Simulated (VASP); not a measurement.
Level of theory: rev-vdW-DF2, VASP's PBE PAW potentials (set 64) (plane waves; VASP).

A VASP calculation is set up with these files.

### POSCAR
```
Ti
1
    1.4559483436    -2.5217765609     0.0000000000
    1.4559483436     2.5217765609     0.0000000000
    0.0000000000     0.0000000000     4.6168876758
Ti
2
Direct
  0.3333330000   0.6666670000   0.2500000000
  0.6666670000   0.3333330000   0.7500000000
```

### INCAR
```
AGGAC  =  0.0
ALGO  =  Normal
EDIFF  =  1E-7
ENCUT  =  520
GGA  =  MK
ICHARG  =  11
ISMEAR  =  0
LASPH  =  .TRUE.
LCHARG  =  .FALSE.
LMAXMIX  =  4
LORBIT  =  11
LREAL  =  .FALSE.
LUSE_VDW  =  .TRUE.
LWAVE  =  .FALSE.
NELM  =  100
PARAM1  =  0.1234568
PARAM2  =  0.7114
PREC  =  Accurate
SIGMA  =  0.05
SYSTEM  =  Ti
ZAB_VDW  =  -1.8867
```

File KPOINTS:
```
k-points along high-symmetry lines
10
Line-mode
Reciprocal
  0.000000   0.000000   0.000000 ! GAMMA
 -0.000000   0.500000   0.000000 ! M

 -0.000000   0.500000   0.000000 ! M
 -0.333333   0.666667   0.000000 ! K

 -0.333333   0.666667   0.000000 ! K
  0.000000   0.000000   0.000000 ! GAMMA

  0.000000   0.000000   0.000000 ! GAMMA
  0.000000   0.000000   0.500000 ! A

  0.000000   0.000000   0.500000 ! A
 -0.000000   0.500000   0.500000 ! L

 -0.000000   0.500000   0.500000 ! L
 -0.333333   0.666667   0.500000 ! H

 -0.333333   0.666667   0.500000 ! H
  0.000000   0.000000   0.500000 ! A

 -0.000000   0.500000   0.500000 ! L
 -0.000000   0.500000   0.000000 ! M

 -0.333333   0.666667   0.500000 ! H
 -0.333333   0.666667   0.000000 ! K
```

POTCAR, in this order: Ti_sv (PBE.64 set). Program: vasp_std. Read from the step before: CHGCAR.

The resulting files:

### OSZICAR
```
       N       E                     dE             d eps       ncg     rms          rms(c)
DAV:   1     0.257026573004E+03    0.25703E+03   -0.14038E+04  2880   0.190E+03
DAV:   2     0.195573360096E+02   -0.23747E+03   -0.23603E+03  2976   0.497E+02
DAV:   3    -0.923469662354E+01   -0.28792E+02   -0.28515E+02  5624   0.136E+02
DAV:   4    -0.105920831623E+02   -0.13574E+01   -0.13573E+01  3032   0.314E+01
DAV:   5    -0.106775517976E+02   -0.85469E-01   -0.85468E-01  4640   0.524E+00
DAV:   6    -0.106781874531E+02   -0.63566E-03   -0.63565E-03  3056   0.570E-01
DAV:   7    -0.106782102333E+02   -0.22780E-04   -0.22780E-04  4848   0.973E-02
DAV:   8    -0.106782105594E+02   -0.32607E-06   -0.32682E-06  3096   0.938E-03
DAV:   9    -0.106782105797E+02   -0.20348E-07   -0.20190E-07  3128   0.190E-03
   1 F= -.10678211E+02 E0= -.10675974E+02  d E =-.447333E-02
```

### OUTCAR
```
 val. band max:        8.5574298056   @ k =   0.0000   0.0000   0.5000

 cond. band min:       8.5793341479   @ k =  -0.1852   0.3704   0.5000



 k-point     1 :       0.0000    0.0000    0.0000
  band No.  band energies     occupation
      1     -48.1346      2.00000
      2     -47.9815      2.00000
      3     -24.8769      2.00000
      4     -24.1755      2.00000
      5     -24.1755      2.00000
      6     -24.1076      2.00000
      7     -24.0672      2.00000
      8     -24.0672      2.00000
      9       2.3115      2.00000
     10       5.7554      2.00000
     11       9.2560      0.00000
     12       9.2560      0.00000
     13       9.3593      0.00000
     14       9.3831      0.00000
     15       9.7683      0.00000
     16       9.7683      0.00000

 k-point     2 :       0.0000    0.0556    0.0000
  band No.  band energies     occupation
      1     -48.1312      2.00000
      2     -47.9801      2.00000
      3     -24.8694      2.00000
      4     -24.1909      2.00000
      5     -24.1807      2.00000
      6     -24.1107      2.00000
      7     -24.0832      2.00000
      8     -24.0692      2.00000
      9       2.4004      2.00000
     10       5.8260      2.00000
     11       9.0599      0.00000
     12       9.1900      0.00000
     13       9.3193      0.00000
     14       9.5186      0.00000
     15       9.7229      0.00000
     16       9.8246      0.00000

 k-point     3 :       0.0000    0.1111    0.0000
  band No.  band energies     occupation
      1     -48.1212      2.00000
      2     -47.9762      2.00000
      3     -24.8477      2.00000
      4     -24.2352      2.00000
      5     -24.1952      2.00000
      6     -24.1289      2.00000
      7     -24.1200      2.00000
      8     -24.0751      2.00000
      9       2.6622      2.00000
     10       6.0255      2.00000
     11       8.7495      0.00000
     12       8.7705      0.00000
     13       9.5058      0.00000
     14       9.5705      0.00000
...
```

The density is held fixed in this step, so its total energy and stress have no physical meaning.

The compound is Ti in the hcp structure. It was relaxed first. It is a metal: the number of filled bands changes along the path, and the small gap between the printed band edges only reflects the finite spacing of the k-points.
